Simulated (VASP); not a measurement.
Method: PBE GGA, VASP's PBE PAW potentials (set 64) (plane waves; VASP).

VASP ran on this input.

### KPOINTS
```
Automatic mesh
0
Gamma
9 9 5
0 0 0
```

POSCAR:
```
MnAs
1
    1.8104810000    -3.2532210000     0.0000000000
    1.8104810000     3.2532210000     0.0000000000
    0.0000000000     0.0000000000     5.6994760000
Mn As
2 2
Direct
  0.0000000000   0.0000000000   0.5000000000
  0.0000000000   0.0000000000   0.0000000000
  0.3333330000   0.6666670000   0.2500000000
  0.6925820000   0.3592480000   0.7500000000
```

**INCAR**
```
! general
SYSTEM  = MnAs
PREC    = Accurate
ENCUT   = 400
LREAL   = .FALSE.
LASPH   = .TRUE.

! electronic loop
EDIFF   = 1E-6
NELM    = 100
ALGO    = Normal   ! blocked Davidson
LMAXMIX = 4

! smearing
ISMEAR  = 1   ! Methfessel-Paxton
SIGMA   = 0.1   ! width (eV)

! functional
GGA     = PE   ! PBE

! spin
ISPIN   = 2
MAGMOM  = 3.6 3.6 0.0 0.0

! ions
ISIF    = 2   ! forces and stress, cell fixed

! output
LWAVE   = .FALSE.
LCHARG  = .FALSE.
LORBIT  = 10
```

POTCAR, in this order: Mn_pv As (PBE.64 set). Program: vasp_std.

Output

OUTCAR:
```
 ion  position               nearest neighbor table
   1  0.000  0.000  0.500-   4 2.48   3 2.55   3 2.55   3 2.59   4 2.60   4 2.61   2 2.85   2 2.85
  LATTYP: Found a base centered orthorhombic cell.
 ALAT       =     3.6209620000
 B/A-ratio  =     1.7968821545
 C/A-ratio  =     1.5740225940
 Subroutine PRICEL returns:
 Original cell was already a primitive cell.
 Subroutine GETGRP returns: Found  2 space group operations
The static configuration has the point symmetry C_1 .
 The point group associated with its full space group is C_1h.
The dynamic configuration has the point symmetry C_1 .
The overall configuration has the point symmetry C_1 .
 Subroutine INISYM returns: Found  2 space group operations
 Subroutine IBZKPT returns following result:
 Found    123 irreducible k-points:

 Following reciprocal coordinates:
            Coordinates               Weight
  0.000000  0.000000  0.000000      1.000000
  0.111111  0.000000  0.000000      2.000000
  0.000000  0.111111  0.000000      2.000000
  0.222222  0.000000  0.000000      2.000000
  0.000000  0.222222  0.000000      2.000000
  0.333333  0.000000  0.000000      2.000000
  0.000000  0.333333  0.000000      2.000000
  0.444444  0.000000  0.000000      2.000000
  0.000000  0.444444  0.000000      2.000000
  0.111111  0.111111  0.000000      2.000000
  0.222222  0.111111  0.000000      2.000000
  0.111111  0.222222  0.000000      2.000000
  0.333333  0.111111  0.000000      2.000000
  0.111111  0.333333  0.000000      2.000000
  0.444444  0.111111  0.000000      2.000000
  0.111111  0.444444  0.000000      2.000000
 -0.444444  0.111111  0.000000      2.000000
  0.111111 -0.444444  0.000000      2.000000
 -0.333333  0.111111  0.000000      2.000000
  0.111111 -0.333333  0.000000      2.000000
 -0.222222  0.111111  0.000000      2.000000
  0.111111 -0.222222  0.000000      2.000000
 -0.111111  0.111111  0.000000      2.000000
  0.222222  0.222222  0.000000      2.000000
  0.333333  0.222222  0.000000      2.000000
  0.222222  0.333333  0.000000      2.000000
  0.444444  0.222222  0.000000      2.000000
  0.222222  0.444444  0.000000      2.000000
 -0.444444  0.222222  0.000000      2.000000
  0.222222 -0.444444  0.000000      2.000000
 -0.333333  0.222222  0.000000      2.000000
  0.222222 -0.333333  0.000000      2.000000
 -0.222222  0.222222  0.000000      2.000000
  0.333333  0.333333  0.000000      2.000000
  0.444444  0.333333  0.000000      2.000000
  0.333333  0.444444  0.000000      2.000000
 -0.444444  0.333333  0.000000      2.000000
  0.333333 -0.444444  0.000000      2.000000
 -0.333333  0.333333  0.000000      2.000000
  0.444444  0.444444  0.000000      2.000000
   k-points           NKPTS =    123   k-points in BZ     NKDIM =    123   number of bands    NBANDS=     26
   number of dos      NEDOS =    301   number of ions     NIONS =      4
   total plane-waves  NPLWV =  23040
   dimension x,y,z NGX =    24 NGY =   24 NGZ =   40
   dimension x,y,z NGXF=    48 NGYF=   48 NGZF=   80
   ions per type =               2   2
   PREC   = accura    normal or accurate (medium, high low for compatibility)
   ISTART =      0    job   : 0-new  1-cont  2-samecut
   ICHARG =      2    charge: 1-file 2-atom 10-const
   ISPIN  =      2    spin polarized calculation?
   LNONCOLLINEAR =      F non collinear calculations
   LSORBIT =      F    spin-orbit coupling
   INIWAV =      1    electr: 0-lowe 1-rand  2-diag
   ENCUT  =  400.0 eV  29.40 Ry    5.42 a.u.   6.07  6.07  9.29*2*pi/ulx,y,z
   NELM   =    100;   NELMIN=  2; NELMDL= -5     # of ELM steps
   EDIFF  = 0.1E-05   stopping-criterion for ELM
...
```

### OSZICAR
```
       N       E                     dE             d eps       ncg     rms          rms(c)
DAV:   1     0.292500111211E+03    0.29250E+03   -0.17381E+04 14328   0.123E+03
DAV:   2    -0.132056762570E+02   -0.30571E+03   -0.29339E+03 12952   0.367E+02
DAV:   3    -0.304859246912E+02   -0.17280E+02   -0.16776E+02 14782   0.938E+01
DAV:   4    -0.308575139696E+02   -0.37159E+00   -0.37018E+00 14074   0.131E+01
DAV:   5    -0.308622331710E+02   -0.47192E-02   -0.47174E-02 14454   0.174E+00    0.173E+01
DAV:   6    -0.316898099153E+02   -0.82758E+00   -0.35640E+01 13458   0.612E+01    0.214E+01
DAV:   7    -0.280867659226E+02    0.36030E+01   -0.15178E+01 13268   0.432E+01    0.539E+00
DAV:   8    -0.281861626750E+02   -0.99397E-01   -0.98544E-01 13594   0.549E+00    0.297E+00
DAV:   9    -0.281791407684E+02    0.70219E-02   -0.15260E-01 13828   0.331E+00    0.130E+00
DAV:  10    -0.281818077838E+02   -0.26670E-02   -0.20557E-02 13500   0.948E-01    0.651E-01
DAV:  11    -0.281837645057E+02   -0.19567E-02   -0.64764E-03 14170   0.684E-01    0.173E-01
DAV:  12    -0.281838734445E+02   -0.10894E-03   -0.71746E-04 14908   0.209E-01    0.493E-02
DAV:  13    -0.281838653391E+02    0.81054E-05   -0.64436E-05 13790   0.545E-02    0.290E-02
DAV:  14    -0.281838727385E+02   -0.73995E-05   -0.21274E-05 14238   0.377E-02    0.716E-03
DAV:  15    -0.281838722488E+02    0.48977E-06   -0.14168E-06  8844   0.837E-03
   1 F= -.28183872E+02 E0= -.28184016E+02  d E =0.431923E-03  mag=     6.1147
```

**OUTCAR**
```
------------------------ aborting loop because EDIFF is reached ----------------------------------------
  FORCE on cell =-STRESS in cart. coord.  units (eV):
  Direction    XX          YY          ZZ          XY          YZ          ZX
  --------------------------------------------------------------------------------------
  Total       -0.3245385     -1.6784376     -2.2897149      0.4732493      0.0000000      0.0000000
  in kB       -7.7446957    -40.0537618    -54.6411127     11.2934880      0.0000000      0.0000000
  external PRESSURE =     -34.1465234 kB  Pullay stress =       0.0000000 kB
  volume of cell :       67.14
      direct lattice vectors                 reciprocal lattice vectors
     1.810481000 -3.253221000  0.000000000     0.276169703 -0.153693831  0.000000000
     1.810481000  3.253221000  0.000000000     0.276169703  0.153693831  0.000000000
     0.000000000  0.000000000  5.699476000     0.000000000  0.000000000  0.175454726
 POSITION                                       TOTAL-FORCE (eV/Angst)
 -----------------------------------------------------------------------------------
      0.00000      0.00000      2.84974         0.296564      0.030471     -0.038933
      0.00000      0.00000      0.00000         0.296564      0.030471      0.038933
      1.81048      1.08441      1.42487         0.065685      0.164776      0.000000
      1.90432     -1.08441      4.27461        -0.658813     -0.225717      0.000000
 -----------------------------------------------------------------------------------
    total drift:                                0.000091      0.000006      0.000000
  FREE ENERGIE OF THE ION-ELECTRON SYSTEM (eV)
  ---------------------------------------------------
  free  energy   TOTEN  =       -28.1838722488 eV

  energy  without entropy=      -28.1843041719  energy(sigma->0) =      -28.18401622

 total charge

# of ion       s       p       d       tot
------------------------------------------
    1        0.281   6.243   5.070  11.594
    2        0.281   6.243   5.070  11.594
    3        1.226   1.513   0.051   2.791
    4        1.226   1.515   0.052   2.793
--------------------------------------------------
tot          3.014  15.513  10.244  28.771

 magnetization (x)

# of ion       s       p       d       tot
------------------------------------------
    1        0.036   0.023   3.070   3.128
    2        0.036   0.023   3.070   3.128
    3        0.009  -0.142   0.007  -0.126
    4        0.009  -0.143   0.007  -0.126
--------------------------------------------------
tot          0.090  -0.239   6.154   6.004
```
(Selected blocks of OUTCAR.)

The moments were started parallel, and other spin orders were not tried in this run.

The compound is MnAs in the NiAs type structure. The cell was not relaxed at this level, atoms are displaced from their ideal sites.
